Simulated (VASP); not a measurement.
Here is the system:

```
Ho
1.0
    1.80394    -3.12451     0.00000
    1.80394     3.12451     0.00000
    0.00000     0.00000     5.55626
Ho
2
Cartesian
  1.80394   1.04151   1.38906
  1.80394  -1.04151   4.16719
```

Computed with PBE GGA, VASP's PBE PAW potentials (set 64) (plane waves; VASP). Numerical set-up: 400 eV cut-off, 13×13×8 Γ-centred mesh, tetrahedra with Blöchl corrections, potentials Ho_3.

The 4f electrons are frozen in the core of the lanthanide potential, so the 4f levels and their magnetism are missing.

Task: Tabulate the total density of states (states/eV per cell) against energy (eV; zero at the valence-band maximum or, without a gap, the Fermi level).

Result: 
```tsv
E (eV)	DOS (states/eV)
-9.95	0.00
-9.57	0.00
-9.28	0.00
-8.90	0.00
-8.62	0.00
-8.23	0.00
-7.85	0.00
-7.57	0.00
-7.18	0.00
-6.80	0.00
-6.52	0.00
-6.14	0.00
-5.85	0.00
-5.47	0.00
-5.09	0.09
-4.80	0.16
-4.42	0.24
-4.13	0.29
-3.75	0.37
-3.37	0.47
-3.09	0.56
-2.71	0.74
-2.32	1.09
-2.04	1.77
-1.66	1.56
-1.37	1.75
-0.99	2.03
-0.61	1.84
-0.32	2.72
0.06	3.70
0.34	1.67
0.73	1.52
1.11	2.98
```
The table stops at 1.11 eV because only 13 bands were computed, which leaves out states at higher energies.
Within 2 eV below the Fermi level the largest weight inside VASP's projection spheres is Ho d, then Ho p.

The compound is Ho in the hcp structure. It was relaxed first.
